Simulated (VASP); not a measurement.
A convergence study with VASP on Yb (fcc): one setting is varied, all else stays as given below, so the limit is that of these other settings.

```yaml
crystal:
  lattice:
    - [0.00000, 2.74000, 2.74000]
    - [2.74000, 0.00000, 2.74000]
    - [2.74000, 2.74000, 0.00000]
  atoms:
    - { symbol: Yb, position: [0.00000, 0.00000, 0.00000] }
```

All values below come from PBE GGA, VASP's PBE PAW potentials (set 64) (plane waves; VASP). The tightest run used: 550 eV cut-off, 17×17×17 Monkhorst-Pack mesh, first-order Methfessel-Paxton smearing of 0.10 eV, potentials Yb_2.

The 4f electrons are frozen in the core of the lanthanide potential, so the 4f levels are missing from the bands. Yb metal is divalent, with a full 4f shell that carries no moment.

The reference is 17×17×17 mesh, which took about 50 core-seconds. Times come from single runs on busy shared machines, so they are rough: good to a factor of about 2.

Task: Of the settings 1×1×1 mesh; 2×2×2 mesh; 3×3×3 mesh; 4×4×4 mesh; 5×5×5 mesh; 6×6×6 mesh; 7×7×7 mesh; 8×8×8 mesh; 9×9×9 mesh; 10×10×10 mesh; 11×11×11 mesh; 12×12×12 mesh; 13×13×13 mesh; 14×14×14 mesh; 15×15×15 mesh; 16×16×16 mesh; 17×17×17 mesh, which is the lowest that keeps the difference from the reference in E (eV/atom) within 0.01 from there on, and what does it cost?

Result: 6×6×6 mesh; its cost over the reference is about 1/4.
| setting | difference in E (eV/atom) | cost over the reference |
|---|---|---|
| 1×1×1 mesh | 5.6278 | about 1/10 |
| 2×2×2 mesh | 0.0441 | about 1/10 |
| 3×3×3 mesh | 0.1588 | about 1/7 |
| 4×4×4 mesh | 0.0053 | about 1/7 |
| 5×5×5 mesh | 0.0269 | about 1/6 |
| 6×6×6 mesh | 0.0028 | about 1/4 |
| 7×7×7 mesh | 0.0013 | about 1/4 |
| 8×8×8 mesh | 0.0002 | within a factor of 2 |
| 9×9×9 mesh | 0.0002 | about 1/3 |
| 10×10×10 mesh | 0.0002 | within a factor of 2 |
| 11×11×11 mesh | 0.0029 | about 1/2 |
| 12×12×12 mesh | 0.0006 | within a factor of 2 |
| 13×13×13 mesh | 0.0003 | within a factor of 2 |
| 14×14×14 mesh | 0.0008 | within a factor of 2 |
| 15×15×15 mesh | 0.0018 | within a factor of 2 |
| 16×16×16 mesh | 0.0008 | about 3 times |
| 17×17×17 mesh | 0.0000 | reference |

Left out are rungs that failed or repeat a setting and relaxations that didn't move; long series are thinned to 24 rows.

The compound is Yb in the fcc structure. The cell was not relaxed at this level.
